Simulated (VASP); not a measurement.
Consider the following.

```xyz
6
Lattice="3.1940 0.0000 0.0000 -1.5970 2.7661 0.0000 0.0000 0.0000 13.2140" Properties=species:S:1:pos:R:3 pbc="T T T"
Mo     0.0000     0.0000     3.3035
Mo     0.0000     0.0000     9.9105
S      0.0000     1.8441     4.8593
S      1.5970     0.9220     8.3547
S      1.5970     0.9220    11.4663
S      0.0000     1.8441     1.7477
```

All values below come from PBE GGA, VASP's PBE PAW potentials (set 64) (plane waves; VASP 6.6.1). Settings: 300 eV cut-off, 10×10×2 Γ-centred mesh, Gaussian smearing of 0.010 eV, potentials Mo_sv S.

At this cut-off the stress carries a Pulay error, which pulls relaxed volumes low. PBE without a dispersion correction barely binds the layers, so the relaxed c axis depends strongly on the cut-off and on where the run stops, and isn't a prediction of the real layer spacing.

Q: The ions, cell shape and volume are relaxed. What does this cell relax into?

A: 
```xyz
6
Lattice="3.1822 0.0000 0.0000 -1.5911 2.7559 0.0000 0.0000 0.0000 13.5714" Properties=species:S:1:pos:R:3 pbc="T T T"
Mo     0.0000     0.0000     3.3928
Mo     0.0000     0.0000    10.1785
S      0.0000     1.8372     4.9553
S      1.5911     0.9186     8.6160
S      1.5911     0.9186    11.7410
S      0.0000     1.8372     1.8303
```
Space group P6_3/mmc (194), at a tolerance of 0.03 Å.

Q: How do energy and volume change from the first to the last step?

A: The energy (σ→0) changes by -1.1 meV/atom and the volume by +1.9 %, in 11 ionic steps.

The structure comes from a computed database's MoS2 entry, with Mo directly above Mo in neighbouring layers, unlike the usual 2H stacking, where Mo sits above S; how it stands against other phases isn't given here. This run relaxes it. Symmetry was kept, so distortions that lower it aren't found. The run is one of a series of settings (EDIFFG = -0.01, IBRION = 2, ISIF = 3, NSW = 50 against the base run), some of them coarse on purpose.
